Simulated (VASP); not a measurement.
# LaScN2 (P4mm) in VASP: further runs

The runs below take LaScN2 through single point, relaxation of cell and atoms, with PBE.

Everything below comes from runs of VASP 6.6.1. Logs are shortened: lines on timing, memory, paths and dates and some standing lists are left out, and cuts for length are marked.

**1. The cell of the first run**

It takes space group P4mm (No. 99, tetragonal). Conventional cell: a = 4.230 Å, b = 4.230 Å, c = 3.627 Å, α = 90.00°, β = 90.00°, γ = 90.00°. La (site symmetry 4mm) has 4 N at 2.43 Å as nearest neighbours. Around Sc (site symmetry 4mm) lie 4 N at 2.17 Å. Around N (site symmetry 2mm) lie 2 Sc at 2.17 Å and 2 La at 2.43 Å.

The cell was built by a generator and needn't be a form met in nature.

**2. Single point, PBE (relaxed under DFT PBE, scalar-relativistic, plane waves, PAW)**

INCAR

```
SYSTEM = LaScN2
ALGO = Normal
EDIFF = 1E-6
ENCUT = 520
GGA = PE
ISIF = 2
ISMEAR = 0
LASPH = .True.
LCHARG = .False.
LREAL = .False.
LWAVE = .False.
NBANDS = 24
NELM = 80
PREC = Accurate
SIGMA = 0.01
```

KPOINTS

```
k-points
0
Gamma
  8 8 8
  0 0 0
```

POSCAR

```
LaScN2
1.0
    4.2301892781      0.0000000000      0.0000000000
    0.0000000000      4.2301892781      0.0000000000
    0.0000000000      0.0000000000      3.6268831034
La Sc N
1 1 2
Direct
    0.5000000000      0.0000000000      0.2810201534
    0.0000000000      0.5000000000      0.8188591231
    0.5000000000      0.5000000000     -0.0499396382
    0.0000000000      0.0000000000     -0.0499396382
```

Potentials or basis: VASP PAW PBE potentials, release 64 (La, Sc_sv, N).

Run with:

```sh
> cat potpaw_PBE.64/La/POTCAR potpaw_PBE.64/Sc_sv/POTCAR potpaw_PBE.64/N/POTCAR > POTCAR
> mpirun -np 1 vasp_std > vasp.out
```

OUTCAR:

```text
SYSTEM = LaScN2
   EDIFF = 1E-6
   ENCUT = 520
   GGA = PE
   ISIF = 2
   ISMEAR = 0
   LASPH = .True.
   LREAL = .False.
   NELM = 80
   PREC = Accurate

 ion  position               nearest neighbor table
   1  0.500  0.000  0.281-   3 2.43   4 2.43   3 2.43   4 2.43   2 3.43   2 3.43   2 3.43   2 3.43

   2  0.000  0.500  0.819-   3 2.17   4 2.17   4 2.17   3 2.17   1 3.43   1 3.43   1 3.43   1 3.43

   3  0.500  0.500  0.950-   2 2.17   2 2.17   1 2.43   1 2.43
   4  0.000  0.000  0.950-   2 2.17   2 2.17   1 2.43   1 2.43

  LATTYP: Found a simple tetragonal cell.
 ALAT       =     4.2301892781
 C/A-ratio  =     0.8573808085

  Lattice vectors:

 A1 = (   4.2301892781,   0.0000000000,   0.0000000000)
 A2 = (   0.0000000000,   4.2301892781,   0.0000000000)
 A3 = (   0.0000000000,   0.0000000000,   3.6268831034)

Analysis of symmetry for initial positions (statically):
=====================================================================
 Subroutine PRICEL returns:
 Original cell was already a primitive cell.

 Routine SETGRP: Setting up the symmetry group for a
 simple tetragonal supercell.

 Subroutine GETGRP returns: Found  8 space group operations
 (whereof  4 operations were pure point group operations)
 out of a pool of 16 trial point group operations.

The static configuration has the point symmetry C_2v.
 The point group associated with its full space group is C_4v.

Analysis of symmetry for dynamics (positions and initial velocities):
=====================================================================
 Subroutine PRICEL returns:
 Original cell was already a primitive cell.

 Routine SETGRP: Setting up the symmetry group for a
 simple tetragonal supercell.

 Subroutine GETGRP returns: Found  8 space group operations
 (whereof  4 operations were pure point group operations)
 out of a pool of 16 trial point group operations.

The dynamic configuration has the point symmetry C_2v.
 The point group associated with its full space group is C_4v.

 Subroutine INISYM returns: Found  8 space group operations
 (whereof  4 operations are pure point group operations),
 and found     1 'primitive' translations

----------------------------------------------------------------------------------------

                                     Primitive cell

[... 92 lines left out ...]
   ENCUT  =  520.0 eV  38.22 Ry    6.18 a.u.   7.87  7.87  6.74*2*pi/ulx,y,z
   NELM   =     80;   NELMIN=  2; NELMDL= -5     # of ELM steps
   EDIFF  = 0.1E-05   stopping-criterion for ELM
   LREAL  =      F    real-space projection
   EDIFFG = 0.1E-04   stopping-criterion for IOM
   NSW    =      0    number of steps for IOM
   IBRION =     -1    ionic relax: 0-MD 1-quasi-New 2-CG
   NFREE  =      0    steps in history (QN), initial steepest desc. (CG)
   ISIF   =      2    stress and relaxation
   ISYM   =      2    0-nonsym 1-usesym 2-fastsym
   POTIM  = 0.5000    time-step for ionic-motion
   TEBEG  =    0.0;   TEEND  =   0.0 temperature during run
   PSTRESS=    0.0 pullay stress
   NELECT =      32.0000    total number of electrons
   NUPDOWN=      -1.0000    fix difference up-down
   EMIN   =  10.00;   EMAX   =-10.00  energy-range for DOS
   EFERMI =   0.00;   METHOD = LEGACY
   ISMEAR =     0;   SIGMA  =   0.01  broadening in eV -4-tet -1-fermi 0-gaus
   EFERMI_NEDOS =   21; number of points for ismear=-14 and -15
   IALGO  =     38    algorithm
   IMIX   =      4    mixing-type and parameters
     AMIX     =   0.40;   BMIX     =  1.00
     AMIX_MAG =   1.60;   BMIX_MAG =  1.00
  volume/ion in A,a.u.               =      16.23       109.49
  Fermi-wavevector in a.u.,A,eV,Ry     =   1.293323  2.444027 22.758263  1.672685
  Thomas-Fermi vector in A             =   2.424976
   LORBIT       =      0    0 simple, 1 ext, 2 COOP (PROOUT), +10 PAW based schemes
   GGA     = PE    functional components
   LHFCALC =     F    Hartree Fock is set to
   AEXX    =    0.0000 exact exchange contribution
   IVDW    =     0    specifies the selected vdW correction
   LEPSILON=     F    determine dielectric tensor
   LRPA    =     F    only Hartree local field effects (RPA)
 non-spin polarized calculation
 Gauss-broadening in eV      SIGMA  =   0.01
  energy-cutoff  :      520.00
  volume of cell :       64.90
 maximum number of plane-waves:      1782
 NGX is ok and might be reduce to    32
   NGX = 15   NGY = 15   NGZ = 13

 number of electron      31.9999996 magnetization

 Free energy of the ion-electron system (eV)
  ---------------------------------------------------
  ext. energy  EPLUGINS =         0.00000000
  ---------------------------------------------------
  free energy    TOTEN  =       -32.72322120 eV

  energy without entropy =      -32.72322120  energy(sigma->0) =      -32.72322120

 E-fermi :   6.5036     XC(G=0): -10.6516

 val. band max:        6.4420568521   @ k =   0.1250   0.1250   0.0000
 cond. band min:       6.7622459583   @ k =   0.5000   0.5000   0.0000
 fundamental gap:      0.3201891062
 Fermi energy:         6.5035709891

 k-point     1 :       0.0000    0.0000    0.0000
  band No.  band energies     occupation
      1     -42.1886      2.00000
      2     -24.4644      2.00000
      3     -21.1043      2.00000
      4     -20.7399      2.00000
      5     -20.7399      2.00000
      6      -8.3664      2.00000
[... 637 lines left out ...]
     23      10.5811      0.00000
     24      10.5849      0.00000

 [... further k-points ...]

------------------------ aborting loop because EDIFF is reached ----------------------------------------

  FORCE on cell =-STRESS in cart. coord.  units (eV):
  Direction    XX          YY          ZZ          XY          YZ          ZX
  --------------------------------------------------------------------------------------
  -------------------------------------------------------------------------------------
  Total        0.1192387      0.1192387     -0.0432110      0.0000000      0.0000000      0.0000000
  in kB        2.9435709      2.9435709     -1.0667228      0.0000000      0.0000000      0.0000000
  external PRESSURE =       1.6068064 kB  Pullay stress =       0.0000000 kB

 VOLUME and BASIS-vectors are now :
 -----------------------------------------------------------------------------
  energy-cutoff  :      520.00
  volume of cell :       64.90
      direct lattice vectors                 reciprocal lattice vectors
     4.230189278  0.000000000  0.000000000     0.236396041  0.000000000  0.000000000
     0.000000000  4.230189278  0.000000000     0.000000000  0.236396041  0.000000000
     0.000000000  0.000000000  3.626883103     0.000000000  0.000000000  0.275718839

 POSITION                                       TOTAL-FORCE (eV/Angst)
 -----------------------------------------------------------------------------------
      2.11509      0.00000      1.01923         0.000000      0.000000     -0.012667
      0.00000      2.11509      2.96991         0.000000      0.000000     -0.045242
      2.11509      2.11509      3.44576         0.000000      0.000000      0.028954
      0.00000      0.00000      3.44576         0.000000      0.000000      0.028954
 -----------------------------------------------------------------------------------
    total drift:                                0.000000     -0.000000      0.000858

  FREE ENERGIE OF THE ION-ELECTRON SYSTEM (eV)
  ---------------------------------------------------
  free  energy   TOTEN  =       -32.7232211981 eV

  energy  without entropy=      -32.7232211981  energy(sigma->0) =      -32.72322120
```

OSZICAR:

```text
N       E                     dE             d eps       ncg     rms          rms(c)
DAV:   1     0.378065764618E+03    0.37807E+03   -0.13232E+04  3752   0.192E+03
DAV:   2     0.303223399291E+02   -0.34774E+03   -0.31883E+03  4504   0.422E+02
DAV:   3    -0.369397212709E+02   -0.67262E+02   -0.62692E+02  6448   0.182E+02
DAV:   4    -0.416305682280E+02   -0.46908E+01   -0.46507E+01  6168   0.436E+01
DAV:   5    -0.418822444431E+02   -0.25168E+00   -0.25137E+00  5880   0.105E+01    0.176E+01
DAV:   6    -0.333795066489E+02    0.85027E+01   -0.66332E+01  5800   0.502E+01    0.828E+00
DAV:   7    -0.328385545391E+02    0.54095E+00   -0.65750E+00  6360   0.240E+01    0.469E+00
DAV:   8    -0.327625610820E+02    0.75993E-01   -0.14143E+00  6808   0.107E+01    0.113E+00
DAV:   9    -0.327245224753E+02    0.38039E-01   -0.25349E-01  6176   0.550E+00    0.867E-01
DAV:  10    -0.327238606609E+02    0.66181E-03   -0.39038E-02  6480   0.179E+00    0.252E-01
DAV:  11    -0.327231780489E+02    0.68261E-03   -0.81073E-03  6432   0.763E-01    0.982E-02
DAV:  12    -0.327232821764E+02   -0.10413E-03   -0.12285E-03  6480   0.350E-01    0.732E-02
DAV:  13    -0.327232199615E+02    0.62215E-04   -0.41059E-04  6096   0.220E-01    0.777E-03
DAV:  14    -0.327232216090E+02   -0.16475E-05   -0.23031E-05  6160   0.482E-02    0.539E-03
DAV:  15    -0.327232211981E+02    0.41088E-06   -0.12710E-06  3672   0.182E-02
   1 F= -.32723221E+02 E0= -.32723221E+02  d E =-.162390E-20
```

stdout:

```text
POSCAR found type information on POSCAR LaScN
 POSCAR found :  3 types and       4 ions
 scaLAPACK will be used
 LDA part: xc-table for (Slater+PW92), standard interpolation
 POSCAR, INCAR and KPOINTS ok, starting setup
 FFT: planning ... GRIDC
 FFT: planning ... GRID_SOFT
 FFT: planning ... GRID
 WAVECAR not read
 entering main loop
```

It took 53 s on 1 thread of Intel Xeon 6975P-C (Granite Rapids), shared host; peak memory 0.28 GiB.

Results:

```yaml
Free_energy: -32.7232 eV
Pressure: 0.2 GPa
Largest_force: 0.045 eV/Å
Band_gap_on_the_k_mesh: 0.32 eV, indirect (least direct gap 0.55 eV)
```

Forces on the atoms (eV/Å):
```
La   0.000  0.000 -0.013
Sc   0.000  0.000 -0.045
N    0.000  0.000  0.029
N    0.000  0.000  0.029
```

Stress tensor (GPa, compression positive):
```
 0.29  0.00  0.00
 0.00  0.29  0.00
 0.00  0.00 -0.11
```

Caveat: spin-orbit coupling is left out, which moves the levels of the heavy elements. A k mesh can miss the band edges.

**3. Relaxation of cell and atoms, PBE (relaxed under DFT PBE, scalar-relativistic, plane waves, PAW)**

INCAR

```
PREC = Accurate
ENCUT = 600
EDIFF = 1E-6
ISMEAR = 0
SIGMA = 0.01
LREAL = False
LASPH = True
NELM = 100
ALGO = Normal
ISIF = 3
LWAVE = False
LCHARG = False
GGA = PE
IBRION = 2
NSW = 80
EDIFFG = -0.001
```

KPOINTS

```
regular mesh
0
Gamma
  8 8 8
```

POSCAR

```
LaScN2
1.0
    4.1809700503      0.0000000000      0.0000000000
    0.0000000000      4.1809700503      0.0000000000
    0.0000000000      0.0000000000      3.5154335948
La Sc N
1 1 2
Direct
    0.5000000000      0.0000000000      0.2934449465
    0.0000000000      0.5000000000      0.8089046942
    0.5000000000      0.5000000000     -0.0511748203
    0.0000000000      0.0000000000     -0.0511748203
```

Potentials or basis: VASP PAW PBE potentials, release 64 (La, Sc_sv, N).

Run with:

```sh
> cat potpaw_PBE.64/La/POTCAR potpaw_PBE.64/Sc_sv/POTCAR potpaw_PBE.64/N/POTCAR > POTCAR
> mpirun -np 1 vasp_std > vasp.out
```

It took 11 min on 1 thread of Intel Xeon 6975P-C (Granite Rapids), shared host; peak memory 0.3 GiB.

The run converged. Its results:

- Free energy: -32.7244 eV
- Relaxed volume: 16.21 Å³/atom
- Relaxed cell: a = 4.233 Å, b = 4.233 Å, c = 3.620 Å, α = 90.00°, β = 90.00°, γ = 90.00°
- Space group after relaxing (to 0.05 Å): P4mm (No. 99)
- Energy gained by relaxing: 10.0 meV/atom
- Ionic steps: 47
- Pressure after relaxing: 0.0 GPa
- Band gap on the k mesh: 0.33 eV, indirect (least direct gap 0.56 eV)

Step by step:
```tsv
step	energy change (eV)	largest force (eV/Å)	pressure (GPa)	volume (Å³)
1	0.0000	0.1429	4.81	61.45
3	-0.0296	0.1909	0.14	63.42
5	-0.0389	0.0889	0.04	64.38
7	-0.0401	0.0115	-0.08	64.83
9	-0.0401	0.0253	0.25	64.73
11	-0.0402	0.0048	-0.01	64.84
13	-0.0402	0.0013	-0.01	64.83
15	-0.0402	0.0022	0.00	64.82
17	-0.0402	0.0027	-0.03	64.85
19	-0.0402	0.0012	-0.01	64.83
21	-0.0402	0.0009	0.00	64.83
23	-0.0402	0.0020	0.05	64.82
25	-0.0402	0.0018	0.02	64.83
27	-0.0402	0.0017	0.01	64.83
29	-0.0402	0.0008	0.01	64.83
31	-0.0402	0.0032	0.00	64.84
33	-0.0402	0.0011	-0.02	64.86
35	-0.0402	0.0026	-0.04	64.85
37	-0.0402	0.0066	-0.01	64.85
39	-0.0402	0.0036	0.00	64.85
41	-0.0402	0.0014	-0.02	64.85
43	-0.0402	0.0006	0.02	64.84
45	-0.0402	0.0037	0.00	64.85
47	-0.0402	0.0006	0.00	64.85
```

Final structure:
```yaml
crystal:
  lattice:
    - [4.23257, 0.00000, 0.00000]
    - [0.00000, 4.23257, 0.00000]
    - [0.00000, 0.00000, 3.61969]
  atoms:
    - { symbol: La, position: [0.50000, 0.00000, 0.28124] }
    - { symbol: Sc, position: [0.00000, 0.50000, 0.81753] }
    - { symbol: N, position: [0.50000, 0.50000, 0.95062] }
    - { symbol: N, position: [0.00000, 0.00000, 0.95062] }
```

Levels at points of the mesh, in eV from the valence-band top:
| k point | band 13 | band 14 | band 15 | band 16 | band 17 | band 18 | band 19 | band 20 |
| --- | --- | --- | --- | --- | --- | --- | --- | --- |
| (0.00, 0.00, 0.00) | -1.72 | -0.95 | -0.09 | -0.09 | 0.47 | 1.74 | 3.03 | 3.03 |
| (0.50, 0.00, 0.00) | -1.84 | -1.29 | -1.17 | -0.65 | 0.34 | 2.36 | 2.81 | 3.27 |
| (0.50, 0.50, 0.00) | -2.00 | -1.26 | -1.26 | -0.79 | 0.33 | 2.99 | 2.99 | 3.14 |
| (0.00, 0.00, 0.50) | -2.65 | -2.65 | -0.70 | -0.70 | 2.39 | 3.05 | 3.05 | 3.23 |
| (0.50, 0.00, 0.50) | -2.56 | -1.86 | -1.53 | -0.75 | 2.20 | 2.74 | 3.40 | 3.84 |
| (0.50, 0.50, 0.50) | -1.64 | -1.64 | -1.59 | -0.60 | 0.84 | 3.16 | 3.16 | 3.92 |

Caveat: spin-orbit coupling is left out, which moves the levels of the heavy elements. A k mesh can miss the band edges.
